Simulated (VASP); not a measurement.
CaF2 (fluorite): the PBEsol highest Γ mode (no LO-TO splitting) against the volume, with the cell scaled uniformly; PBEsol's own equilibrium is at 13.323 Å³/atom. VASP (PAW), 520 eV cut-off, 8×8×8 Γ-centred mesh, Gaussian smearing of 0.010 eV, potentials Ca_sv F.  Fit ln ω as a straight line in ln V.

| V (Å³/atom) | ln(ω/cm⁻¹) |
|---|---|
| 11.724 | 5.9713 |
| 12.124 | 5.9235 |
| 12.523 | 5.8702 |
| 12.923 | 5.8122 |
| 13.323 | 5.7642 |
| 13.723 | 5.7199 |

**Question.** Fit the rows as the text says and predict the value at 14.122.

**Answer.** The slope is -1.63, a mode Grüneisen parameter of 1.63. The line misses the rows by up to 0.0038 and gives 5.6715 at 14.122. The run gave 5.6687, -0.0028 from the line.

Left out are failed runs and those whose mesh is unfit for this quantity.

The compound is CaF2 in the fluorite structure.
